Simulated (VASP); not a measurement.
Level of theory: PBE GGA with D3 dispersion (Becke-Johnson damping), VASP's PBE PAW potentials (set 64) (plane waves; VASP).

The input files of a VASP run:

INCAR:
```
SYSTEM = Si2Mo
PREC = Accurate; ENCUT = 400; LREAL = F
LASPH = T; ICHARG = 11
EDIFF = 1E-7; NELM = 100; ALGO = Normal
LMAXMIX = 4
ISMEAR = 0; SIGMA = 0.05
GGA = PE; IVDW = 12
LWAVE = F; LCHARG = F; LORBIT = 11
```

### KPOINTS
```
k-points along high-symmetry lines
10
Line-mode
Reciprocal
  0.000000   0.000000   0.000000 ! GAMMA
  0.000000   0.000000   0.500000 ! X

  0.000000   0.000000   0.500000 ! X
  0.250000   0.250000   0.250000 ! P

  0.250000   0.250000   0.250000 ! P
  0.000000   0.500000   0.000000 ! N

  0.000000   0.500000   0.000000 ! N
  0.000000   0.000000   0.000000 ! GAMMA

  0.000000   0.000000   0.000000 ! GAMMA
  0.500000   0.500000  -0.500000 ! M

  0.500000   0.500000  -0.500000 ! M
  0.291427   0.708573  -0.291427 ! S

 -0.291427   0.291427   0.291427 ! S_0
  0.000000   0.000000   0.000000 ! GAMMA

  0.000000   0.000000   0.500000 ! X
 -0.082854   0.082854   0.500000 ! R

  0.500000   0.500000  -0.082854 ! G
  0.500000   0.500000  -0.500000 ! M
```

**POSCAR**
```
Si2Mo
3.8981670
 -0.4075824884   0.4075824884   0.9999999126
  0.4075824884  -0.4075824884   0.9999999126
  0.4075824884   0.4075824884  -0.9999999126
Mo Si
1 2
Cartesian
  0.0000000000   0.0000000000   0.0000000000
 -0.0000000000   0.0000000000   0.6691849567
  0.0000000000  -0.0000000000   1.3308148685
```

POTCAR, in this order: Mo_sv Si (PBE.64 set). Program: vasp_std. Read from the step before: CHGCAR.

Output

### OSZICAR
```
       N       E                     dE             d eps       ncg     rms          rms(c)
DAV:   1     0.997853257583E+02    0.99785E+02   -0.10199E+04  2780   0.115E+03
DAV:   2    -0.200557568116E+02   -0.11984E+03   -0.11789E+03  3365   0.297E+02
DAV:   3    -0.222396485456E+02   -0.21839E+01   -0.21502E+01  3463   0.369E+01
DAV:   4    -0.222517382056E+02   -0.12090E-01   -0.12087E-01  3211   0.307E+00
DAV:   5    -0.222518420820E+02   -0.10388E-03   -0.10385E-03  3526   0.255E-01
DAV:   6    -0.222518438851E+02   -0.18031E-05   -0.18047E-05  3268   0.301E-02
DAV:   7    -0.222518439303E+02   -0.45254E-07   -0.44145E-07  3496   0.377E-03
   1 F= -.24020759E+02 E0= -.24020382E+02  d E =-.753868E-03
```

OUTCAR:
```
 val. band max:       12.7432345703   @ k =  -0.0324   0.0324   0.0324

 cond. band min:      12.7684695033   @ k =   0.5000   0.5000  -0.2683



 k-point     1 :       0.0000    0.0000    0.0000
  band No.  band energies     occupation
      1     -48.0916      2.00000
      2     -22.2670      2.00000
      3     -22.1715      2.00000
      4     -22.1715      2.00000
      5      -1.0070      2.00000
      6       6.0774      2.00000
      7       9.1897      2.00000
      8       9.4490      2.00000
      9       9.9117      2.00000
     10       9.9117      2.00000
     11      12.9907      0.00000
     12      15.6938      0.00000
     13      15.8708      0.00000
     14      16.2110      0.00000
     15      16.2110      0.00000

 k-point     2 :       0.0000    0.0000    0.0556
  band No.  band energies     occupation
      1     -48.0903      2.00000
      2     -22.2650      2.00000
      3     -22.1792      2.00000
      4     -22.1783      2.00000
      5      -0.9091      2.00000
      6       6.1658      2.00000
      7       8.7781      2.00000
      8       9.4785      2.00000
      9       9.6532      2.00000
     10      10.3569      2.00000
     11      12.6110      1.99992
     12      15.5397      0.00000
     13      15.9138      0.00000
     14      16.0775      0.00000
     15      16.2604      0.00000

 k-point     3 :       0.0000    0.0000    0.1111
  band No.  band energies     occupation
      1     -48.0868      2.00000
      2     -22.2600      2.00000
      3     -22.2027      2.00000
      4     -22.1986      2.00000
      5      -0.6200      2.00000
      6       6.4130      2.00000
      7       8.2278      2.00000
      8       9.0325      2.00000
      9       9.5692      2.00000
     10      10.9400      2.00000
     11      11.7075      2.00000
     12      15.0760      0.00000
     13      16.0115      0.00000
     14      16.2601      0.00000
     15      16.3780      0.00000

...
```

The density is held fixed in this step, so its total energy and stress have no physical meaning. The bands are those of a metal: band 11 is empty at Γ and filled at the next k-points. The "val. band max" and "cond. band min" lines are only the levels nearest the Fermi level on either side, not the edges of a gap.

The structure comes from a measured Si2Mo entry (I4/mmm) of the Crystallography Open Database, whose conditions weren't checked. It was relaxed first.
